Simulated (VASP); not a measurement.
Input:

```
BC62
1.0
    7.14656     0.00000     0.00000
    0.00000     7.14656     0.00000
    0.00000     0.00000     7.14656
C B
62 1
Cartesian
  3.57328   0.00000   0.00000
  4.50853   0.89216   0.90451
  5.38655   1.78848  -0.02035
  6.22196   2.63796   0.91720
  5.35403  -0.03423   1.82470
  6.23060   0.88473   2.65953
  0.00000   0.00000   0.00000
  0.89332   0.89332   0.89332
  1.78664   1.78664   0.00000
  2.72643   2.72606   0.86210
  3.52562   3.54368   0.02002
  4.49460   4.41881   0.90110
  5.35992   5.35992   0.00000
  6.25324   6.25324   0.89332
  1.78664   0.00000   1.78664
  2.67690   0.94155   2.66983
  3.60471   1.79129   1.81377
  5.35841   3.52610   1.74522
  6.21432   4.44168   2.72653
  3.58648   0.03172   3.57990
  4.48015   0.92456   4.50934
  5.40125   1.81918   3.53263
  6.23931   2.63343   4.47124
  5.35992   0.00000   5.35992
  6.25324   0.89332   6.25324
  0.00000   3.57328   0.00000
  0.89332   4.46660   0.89332
  1.78664   5.35992   0.00000
  2.67996   6.25324   0.89332
  0.00000   1.78664   1.78664
  0.89332   2.67996   2.67996
  1.82170   3.57476   1.78129
  2.71006   4.41855   2.68723
  3.56440   5.40851   1.81683
  4.46660   6.25324   2.67996
  0.00000   0.00000   3.57328
  0.89332   0.89332   4.46660
  1.82657   1.76964   3.53148
  2.68264   2.69607   4.50597
  4.48764   4.48679   4.49338
  5.40743   5.34727   3.53151
  6.25324   6.25324   4.46660
  1.78664   0.00000   5.35992
  2.67996   0.89332   6.25324
  3.54744   1.74507   5.39075
  4.46660   2.67996   6.25324
  5.39100   3.58223   5.40146
  6.25324   4.46660   6.25324
  0.00000   5.35992   1.78664
  0.89332   6.25324   2.67996
  0.00000   3.57328   3.57328
  0.89332   4.46660   4.46660
  1.78664   5.35992   3.57328
  2.67996   6.25324   4.46660
  0.00000   1.78664   5.35992
  0.89332   2.67996   6.25324
  1.78664   3.57328   5.35992
  2.67996   4.46660   6.25324
  3.57328   5.35992   5.35992
  4.46660   6.25324   6.25324
  0.00000   5.35992   5.35992
  0.89332   6.25324   6.25324
  3.61987   3.60032   3.59923
```
Cell charge -2.

Level of theory: PBE GGA, VASP's PBE PAW potentials (set 64) (plane waves; VASP 6.6.1). Settings: PREC = Normal, LREAL = Auto, ISYM = 0, NELECT = 253.0, EDIFF = 1E-5, 400 eV cut-off, 1×1×1 Γ-centred mesh, Gaussian smearing of 0.050 eV, potentials C B. Starting moments (MAGMOM): 63*0.0476. The cell's moment is fixed (NUPDOWN = 3), which forces a high-spin state that is probably not the ground state: after relaxation the highest filled spin-up level (13.16 eV) lies above the lowest empty spin-down level (12.25 eV).

At this cut-off the stress carries a Pulay error, which pulls relaxed volumes low. The cell is charged, with a uniform compensating background. The supercell is sampled at Γ alone, which is coarse: total energies, pressure and levels can be off, energies of defects by several tenths of an eV.

**Question.** The ions are relaxed. Give the cell that the relaxation ends in.

**Answer.** 
```
BC62
1.0
    7.14656     0.00000     0.00000
    0.00000     7.14656     0.00000
    0.00000     0.00000     7.14656
C B
62 1
Direct
  0.50139   0.99889   0.99953
  0.62346   0.12648   0.12706
  0.74989   0.25056   0.00188
  0.87398   0.37700   0.12704
  0.74992   0.00130   0.25114
  0.87402   0.12645   0.37761
  0.00047   0.00007   0.00068
  0.12454   0.12525   0.12579
  0.24942   0.24985   0.99932
  0.37612   0.37359   0.12636
  0.50156   0.49897   0.00110
  0.62685   0.62431   0.12634
  0.75064   0.75104   0.99935
  0.87523   0.87590   0.12580
  0.24939   0.99878   0.25041
  0.37613   0.12575   0.37419
  0.48963   0.23998   0.24056
  0.76052   0.51080   0.24064
  0.87470   0.62434   0.37424
  0.50150   0.00054   0.49954
  0.62691   0.12578   0.62493
  0.76049   0.23996   0.51136
  0.87473   0.37368   0.62492
  0.75061   0.99880   0.75164
  0.87521   0.12526   0.87649
  0.00160   0.49915   0.99954
  0.12546   0.62421   0.12479
  0.25130   0.74919   0.99981
  0.37628   0.87498   0.12479
  0.99918   0.25055   0.25117
  0.12574   0.37513   0.37572
  0.25011   0.50042   0.24968
  0.37416   0.62637   0.37192
  0.50005   0.75034   0.24967
  0.62529   0.87474   0.37570
  0.00157   0.99886   0.49973
  0.12551   0.12423   0.62480
  0.25013   0.24911   0.50098
  0.37413   0.37134   0.62693
  0.62913   0.62640   0.62695
  0.75138   0.75036   0.50100
  0.87624   0.87497   0.62479
  0.25129   0.99923   0.74973
  0.37631   0.12422   0.87554
  0.50007   0.24912   0.75090
  0.62532   0.37518   0.87528
  0.75134   0.50042   0.75089
  0.87623   0.62417   0.87555
  0.00169   0.75106   0.25042
  0.12470   0.87574   0.37487
  0.99998   0.49895   0.49954
  0.12596   0.62399   0.62458
  0.25030   0.75017   0.49863
  0.37652   0.87452   0.62457
  0.00169   0.24988   0.75165
  0.12468   0.37431   0.87630
  0.25032   0.49804   0.75073
  0.37649   0.62392   0.87509
  0.50242   0.75016   0.75075
  0.62620   0.87577   0.87633
  0.00125   0.74916   0.74979
  0.12642   0.87409   0.87464
  0.49283   0.50768   0.50817
```
Cell charge -2. The cell ends with 3.00 μB, on the first 30 sites 0.03 -0.01 0.02 -0.01 0.02 -0.01 0.01 0.00 0.03 -0.01 0.01 -0.01 0.03 0.00 0.03 -0.01 0.35 0.35 -0.01 0.01 -0.01 0.35 -0.01 0.03 0.00 0.03 0.00 0.00 0.00 0.02 μB.

**Question.** How much energy does the relaxation gain?

**Answer.** The energy (σ→0) changes by -36.6 meV/atom, in 14 ionic steps.

```csv
step,E(σ→0) (eV),max force (eV/Å),pressure (GPa),volume (Å³)
1,-534.8429,4.865,12.10,365.00
2,-531.7930,6.581,16.65,365.00
3,-536.6401,2.050,11.74,365.00
4,-536.9650,1.292,13.06,365.00
5,-537.0201,0.834,12.64,365.00
6,-537.0854,0.794,13.33,365.00
7,-537.1245,0.319,13.02,365.00
8,-537.1425,0.208,13.21,365.00
9,-537.1450,0.124,13.16,365.00
10,-537.1495,0.104,13.21,365.00
11,-537.1498,0.068,13.20,365.00
12,-537.1513,0.038,13.20,365.00
13,-537.1513,0.037,13.20,365.00
14,-537.1517,0.027,13.19,365.00
```

The cell is a supercell with a defect, built from C (diamond): B_C-vac_C, charge -2.
